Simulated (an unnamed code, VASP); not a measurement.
# CrRu35: VASP beside the unnamed code

One calculation is typed for both programs; each brings its own data sets and cutoff. How far apart do they land? The structure shown is the end of the VASP relaxation below.

Program: the unnamed code. Level of theory: plane waves, with VASP 6.6.1 beside it; single point at PBEsol. Results are calculated unless marked as measured.

### Step 1. Starting point

The cell holds 36 atoms: 1 Cr and 35 Ru. Its edges and angles: a = 8.058 Å, b = 8.058 Å, c = 8.466 Å, α = 90.0°, β = 90.0°, γ = 120.0°. It derives from Ru. Nearest the centre at fractional (0.000, 0.000, 0.000): Cr1 at 0.00 Å, Ru19 at 2.60 Å, Ru36 at 2.60 Å, Ru35 at 2.60 Å, Ru20 at 2.60 Å, Ru23 at 2.60 Å, Ru24 at 2.60 Å, Ru17 at 2.67 Å.

### Step 2. VASP: relaxation, PBEsol

This run makes the geometry at which the two programs are then compared.

Lines of VASP's logs that name or quote its potential files are left out.

INCAR

```
SYSTEM = CrRu35
PREC = Normal
ENCUT = 300
EDIFF = 1E-05
NELM = 120
ISMEAR = 1
SIGMA = 0.2
LREAL = Auto
ALGO = Fast
GGA = PS
NBANDS = 168
ISPIN = 2
MAGMOM = 0.6 0 0 0 0 0 0 0 0 0 0 0 0 0 0 0 0 0 0 0 0 0 0.6 0.6 0 0 0 0 0 0 0 0 0 0 0 0.6
LASPH = .TRUE.
LMAXMIX = 4
LORBIT = 11
LWAVE = .FALSE.
LCHARG = .TRUE.
KPAR = 4
NCORE = 2
IBRION = 2
NSW = 50
ISIF = 2
EDIFFG = -0.03
POTIM = 0.4
MAXMIX = 40
ISYM = 2
```

POSCAR

```
CrRu35
1.0
    8.0578742850      0.0000000000      0.0000000000
   -4.0289371425      6.9783238314      0.0000000000
    0.0000000000      0.0000000000      8.4663850382
Cr Ru
1 35
Direct
    0.0000000000      0.0000000000      0.0000000000
    0.0000000000      0.0000000000      0.5000000000
    0.0000000000      0.3333333300      0.0000000000
    0.0000000000      0.3333333300      0.5000000000
    0.0000000000      0.6666666700      0.0000000000
    0.0000000000      0.6666666700      0.5000000000
    0.3333333300      0.0000000000      0.0000000000
    0.3333333300      0.0000000000      0.5000000000
    0.3333333300      0.3333333300      0.0000000000
    0.3333333300      0.3333333300      0.5000000000
    0.3333333300      0.6666666700      0.0000000000
    0.3333333300      0.6666666700      0.5000000000
    0.6666666700      0.0000000000      0.0000000000
    0.6666666700      0.0000000000      0.5000000000
    0.6666666700      0.3333333300      0.0000000000
    0.6666666700      0.3333333300      0.5000000000
    0.6666666700      0.6666666700      0.0000000000
    0.6666666700      0.6666666700      0.5000000000
    0.1111111100      0.2222222200      0.2500000000
    0.1111111100      0.2222222200      0.7500000000
    0.1111111100      0.5555555600      0.2500000000
    0.1111111100      0.5555555600      0.7500000000
    0.1111111100      0.8888888900      0.2500000000
    0.1111111100      0.8888888900      0.7500000000
    0.4444444400      0.2222222200      0.2500000000
    0.4444444400      0.2222222200      0.7500000000
    0.4444444400      0.5555555600      0.2500000000
    0.4444444400      0.5555555600      0.7500000000
    0.4444444400      0.8888888900      0.2500000000
    0.4444444400      0.8888888900      0.7500000000
    0.7777777800      0.2222222200      0.2500000000
    0.7777777800      0.2222222200      0.7500000000
    0.7777777800      0.5555555600      0.2500000000
    0.7777777800      0.5555555600      0.7500000000
    0.7777777800      0.8888888900      0.2500000000
    0.7777777800      0.8888888900      0.7500000000
```

KPOINTS

```
Automatic mesh
0
Gamma
5 5 4
0 0 0
```

The projector-augmented-wave data sets are Cr and Ru (PBE family, release 64).

On the command line:

```
$ mpirun -np 8 vasp_std
```

Numbers of over 12 decimals in the logs are rounded to 6 here.

Output:

```text
[banner, memory and clock lines left out]
running    8 mpi-ranks, on    1 nodes
[...]
|                                                                             |
|               ----> ADVICE to this user running VASP <----                  |
|                                                                             |
|     You enforced a specific xc type in the INCAR file but a different       |
|     [... a line on the potential file left out ...]
|     I HOPE YOU KNOW WHAT YOU ARE DOING!                                     |
|                                                                             |

 LDA part: xc-table for (Slater+PW92), standard interpolation
 POSCAR, INCAR and KPOINTS ok, starting setup
[...]
entering main loop
       N       E                     dE             d eps       ncg     rms          rms(c)
DAV:   1     0.133636275132E+04    0.13364E+04   -0.92477E+04 34728   0.106E+03
DAV:   2    -0.228275683361E+03   -0.15646E+04   -0.14920E+04 34280   0.285E+02
DAV:   3    -0.384920548015E+03   -0.15664E+03   -0.14559E+03 53224   0.746E+01
DAV:   4    -0.396635907086E+03   -0.11715E+02   -0.11199E+02 50608   0.224E+01
[...]
RMM:  25    -0.367450982842E+03    0.23154E-04   -0.18766E-04 42130   0.248E-02    0.419E-02
RMM:  26    -0.367450977247E+03    0.55951E-05   -0.15654E-04 40623   0.249E-02    0.168E-02
RMM:  27    -0.367450985880E+03   -0.86328E-05   -0.88611E-05 30732   0.199E-02
   1 F= -.36745099E+03 E0= -.36744903E+03  d E =-.367451E+03  mag=     0.0094
[... from here on, the cycles between the ionic steps are left out ...]
   2 F= -.36748411E+03 E0= -.36748177E+03  d E =-.331220E-01  mag=     0.0030
   3 F= -.36748479E+03 E0= -.36748237E+03  d E =-.338049E-01  mag=     0.0009
   4 F= -.36748480E+03 E0= -.36748239E+03  d E =-.338107E-01  mag=     0.0008
   5 F= -.36748606E+03 E0= -.36748361E+03  d E =-.126229E-02  mag=     0.0014
 trial-energy change:   -0.001262  1 .order   -0.001119   -0.002222   -0.000015
 step:   1.0388(harm=  1.0408)  dis= 0.00228  next Energy=  -367.486059 (dE=-0.126E-02)
 reached required accuracy - stopping structural energy minimisation
```

OUTCAR, selected parts (step 2):

```text
  Total       -7.8334637     -7.8312394     -1.9269921      0.0019720     -0.0000003      0.0000203
  in kB      -26.3629979    -26.3555122     -6.4851631      0.0066366     -0.0000010      0.0000682
  external PRESSURE =     -19.7345577 kB  Pullay stress =       0.0000000 kB

 POSITION                                       TOTAL-FORCE (eV/Angst)
 -----------------------------------------------------------------------------------
     -4.02893      6.97832      0.00000        -0.000039      0.000033     -0.000013
     -4.02894      6.97832      4.23319        -0.000016      0.000014      0.000003
      6.71746      2.31389      0.00000        -0.005277      0.002735     -0.000020
      6.71137      2.32500      4.23319         0.019245     -0.008936      0.000021
      5.36262      4.66055      0.00000        -0.000240     -0.005959     -0.000026
      5.36920      4.64972      4.23319         0.001912      0.021116      0.000022
      2.67409      0.00388      0.00000         0.005035      0.003171     -0.000001
      2.68676      0.00360      4.23319        -0.017339     -0.012214      0.000008
      1.34041      2.31389      0.00000         0.005244      0.002751     -0.000017
      1.34650      2.32500      4.23319        -0.019278     -0.008938      0.000012
     -0.00000      4.65222      0.00000         0.000005      0.000003     -0.000021
     -0.00000      4.65222      4.23319        -0.000003      0.000013      0.000020
      5.38378      0.00389      0.00000        -0.005000      0.003204      0.000004
      5.37111      0.00360      4.23319         0.017365     -0.012203      0.000004
[...]
-----------------------------------------------------------------------------------
    total drift:                               -0.000003      0.000030      0.000006

  FREE ENERGIE OF THE ION-ELECTRON SYSTEM (eV)
  ---------------------------------------------------
  free  energy   TOTEN  =      -367.4860588678 eV

  energy  without entropy=     -367.4787185861  energy(sigma->0) =     -367.48361211

 reached required accuracy - stopping structural energy minimisation

 magnetization (x)
# of ion       s       p       d       tot
------------------------------------------
    1        0.000   0.000   0.002   0.002
    2        0.000   0.000   0.000   0.000
    3       -0.000   0.000  -0.000  -0.000
    4        0.000   0.000  -0.000  -0.000
    5       -0.000  -0.000  -0.000  -0.000
    6        0.000   0.000  -0.000  -0.000
    7       -0.000   0.000  -0.000  -0.000
    8        0.000   0.000  -0.000  -0.000
    9       -0.000  -0.000  -0.000  -0.000
   10       -0.000   0.000  -0.000  -0.000
   11       -0.000  -0.000  -0.000  -0.000
   12       -0.000   0.000   0.000   0.000
   13       -0.000   0.000  -0.000  -0.000
[...]
--------------------------------------------------
tot         -0.000   0.000   0.001   0.001

[... 1 further part left out ...]
```

The moments of the start collapse, so the state is non-magnetic; other starts or orders were not tried. The PAW data sets were made with PBE, which is usual practice but a small mismatch for other functionals. The data set Cr keeps the semicore shell frozen, which is cheaper and a little less accurate.

(Continued in part 2 of 2.)

[Lines on the potential files, build, host, timing and source positions are cut from VASP's logs without a mark.]

[Logs are printed without paths, hosts, clocks, repeated set-up lines and the standing remarks that a program may print on its own settings, such as how far it seeks lower states.]

[Hosts, paths, dates, database ids (printed as entryN), source tags and the programs' standing remarks are cut or masked in the printed files.]
